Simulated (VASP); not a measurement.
A VASP calculation is set up with these files.

### KPOINTS
```
Automatic mesh
0
Gamma
6 6 6
0 0 0
```

INCAR:
```
SYSTEM = HgTe
PREC = Accurate
ENCUT = 400
EDIFF = 1E-6
NELM = 100
ALGO = Normal
LREAL = .FALSE.
LASPH = .TRUE.
ISMEAR = 0
SIGMA = 0.05
GGA = PE
LMAXMIX = 6
LWAVE = .FALSE.
LCHARG = .FALSE.
ISIF = 2
IBRION = 2
NSW = 40
EDIFFG = 0.01
```

File POSCAR:
```
HgTe
1
    0.0000000000     3.2300000000     3.2300000000
    3.2300000000     0.0000000000     3.2300000000
    3.2300000000     3.2300000000     0.0000000000
Hg Te
1 1
Direct
 -0.0108359133   0.0108359133   0.0263157895
  0.2500000000   0.2500000000   0.2500000000
```

POTCAR, in this order: Hg Te (PBE.64 set). Program: vasp_std.

The run wrote:

### standard output
```
 POSCAR found type information on POSCAR HgTe
 POSCAR found :  2 types and       2 ions
 Reading from existing POTCAR
 Reading from existing POTCAR
 LDA part: xc-table for (Slater+PW92), standard interpolation
 POSCAR, INCAR and KPOINTS ok, starting setup
 WAVECAR not read
 entering main loop
       N       E                     dE             d eps       ncg     rms          rms(c)
DAV:   1     0.929923035739E+02    0.92992E+02   -0.70552E+03  2920   0.967E+02
DAV:   2    -0.220145885541E+00   -0.93212E+02   -0.89065E+02  3277   0.246E+02
DAV:   3    -0.372139717765E+01   -0.35013E+01   -0.34883E+01  3517   0.498E+01
DAV:   4    -0.375617568456E+01   -0.34779E-01   -0.34775E-01  4100   0.451E+00
DAV:   5    -0.375626615284E+01   -0.90468E-04   -0.90468E-04  3517   0.214E-01    0.809E+00
DAV:   6    -0.354374393340E+01    0.21252E+00   -0.51607E-01  3412   0.106E+01    0.634E+00
DAV:   7    -0.353593383810E+01    0.78101E-02   -0.12110E-01  3400   0.276E+00    0.228E+00
DAV:   8    -0.353501961741E+01    0.91422E-03   -0.13025E-02  3017   0.154E+00    0.627E-01
DAV:   9    -0.353505463373E+01   -0.35016E-04   -0.91603E-04  3447   0.386E-01    0.156E-01
DAV:  10    -0.353508507755E+01   -0.30444E-04   -0.10420E-04  3234   0.101E-01    0.570E-02
DAV:  11    -0.353510254937E+01   -0.17472E-04   -0.49688E-05  3132   0.648E-02    0.450E-02
DAV:  12    -0.353509999490E+01    0.25545E-05   -0.61589E-06  3432   0.267E-02    0.225E-02
DAV:  13    -0.353509976675E+01    0.22815E-06   -0.79870E-07  2202   0.548E-03
   1 F= -.35350998E+01 E0= -.35349753E+01  d E =-.353510E+01
 curvature:   0.00 expect dE= 0.000E+00 dE for cont linesearch  0.000E+00
 trial: gam= 0.00000 g(F)=  0.289E-01 g(S)=  0.000E+00 ort = 0.000E+00 (trialstep = 0.100E+01)
 search vector abs. value=  0.289E-01
 bond charge predicted
       N       E                     dE             d eps       ncg     rms          rms(c)
DAV:   1    -0.355509590516E+01   -0.19996E-01   -0.63064E+00  2912   0.179E+01    0.484E-01
DAV:   2    -0.355752720727E+01   -0.24313E-02   -0.27490E-02  3507   0.146E+00    0.180E-01
DAV:   3    -0.355748264763E+01    0.44560E-04   -0.31274E-04  3162   0.153E-01    0.971E-02
DAV:   4    -0.355747916258E+01    0.34851E-05   -0.59558E-05  3542   0.539E-02    0.171E-02
DAV:   5    -0.355747957039E+01   -0.40781E-06   -0.61277E-06  3062   0.172E-02
   2 F= -.35574796E+01 E0= -.35573420E+01  d E =-.223798E-01
 trial-energy change:   -0.022380  1 .order   -0.022479   -0.028889   -0.016068
 step:   2.4104(harm=  2.2533)  dis= 0.05714  next Energy=    -3.568534 (dE=-0.334E-01)
 bond charge predicted
       N       E                     dE             d eps       ncg     rms          rms(c)
DAV:   1    -0.356364650386E+01   -0.61673E-02   -0.12559E+01  2922   0.253E+01    0.672E-01
DAV:   2    -0.356872743443E+01   -0.50809E-02   -0.56280E-02  3477   0.214E+00    0.245E-01
DAV:   3    -0.356866375840E+01    0.63676E-04   -0.57798E-04  3177   0.212E-01    0.136E-01
DAV:   4    -0.356866385929E+01   -0.10089E-06   -0.11820E-04  3492   0.748E-02    0.226E-02
DAV:   5    -0.356866505073E+01   -0.11914E-05   -0.11199E-05  3087   0.228E-02    0.739E-03
DAV:   6    -0.356866545515E+01   -0.40441E-06   -0.88747E-07  2416   0.693E-03
   3 F= -.35686655E+01 E0= -.35684920E+01  d E =-.335657E-01
 curvature:  -1.11 expect dE=-0.976E-03 dE for cont linesearch -0.315E-06
 trial: gam= 0.02732 g(F)=  0.880E-03 g(S)=  0.000E+00 ort = 0.905E-04 (trialstep = 0.128E+01)
 search vector abs. value=  0.906E-03
 reached required accuracy - stopping structural energy minimisation
```

File OUTCAR:
```
------------------------ aborting loop because EDIFF is reached ----------------------------------------
  FORCE on cell =-STRESS in cart. coord.  units (eV):
  Direction    XX          YY          ZZ          XY          YZ          ZX
  --------------------------------------------------------------------------------------
  Total        1.6380407      1.6382026      1.6335616     -0.1507481      0.0382621     -0.0107720
  in kB       38.9401568     38.9440062     38.8336795     -3.5836452      0.9095823     -0.2560774
  external PRESSURE =      38.9059475 kB  Pullay stress =       0.0000000 kB
  volume of cell :       67.40
      direct lattice vectors                 reciprocal lattice vectors
     0.000000000  3.230000000  3.230000000    -0.154798762  0.154798762  0.154798762
     3.230000000  0.000000000  3.230000000     0.154798762 -0.154798762  0.154798762
     3.230000000  3.230000000  0.000000000     0.154798762  0.154798762 -0.154798762
 POSITION                                       TOTAL-FORCE (eV/Angst)
 -----------------------------------------------------------------------------------
      0.06286      3.25440      3.21867        -0.023391      0.007081      0.092314
      1.67214      1.64060      1.62633         0.023391     -0.007081     -0.092314
 -----------------------------------------------------------------------------------
    total drift:                                0.000382     -0.000043     -0.000026
  FREE ENERGIE OF THE ION-ELECTRON SYSTEM (eV)
  ---------------------------------------------------
  free  energy   TOTEN  =        -3.5686654551 eV

  energy  without entropy=       -3.5683184601  energy(sigma->0) =       -3.56849196

 reached required accuracy - stopping structural energy minimisation
```
(Selected blocks of OUTCAR.)

Question: Read input and log: which fault does this run have?
(A) simple mixing (IMIX = 1) with AMIX above 1 overshoots
(B) EDIFFG is positive, so the stop tests the energy change and not the forces
(C) Methfessel-Paxton smearing was used on a material with a gap
(D) LDAUL, LDAUU and LDAUJ hold more entries than there are species

Answer: B, EDIFFG is positive, so the stop tests the energy change and not the forces. The run ends without an error. Against the sound run, the energy per atom (σ→0) increases by 0.001 eV/atom; the pressure rises by 0.01 GPa; the largest force goes up by 0.090 eV/Å.

To mend it, set EDIFFG = -0.01.

The mended run (PBE GGA, plane waves, VASP's PBE PAW potentials (set 64)) converges, and its OSZICAR ends with
```
   6 F= -.35697775E+01 E0= -.35695990E+01  d E =-.202241E-04
```

The compound is HgTe in the zinc blende structure. In the starting cell atoms are displaced from their ideal sites.
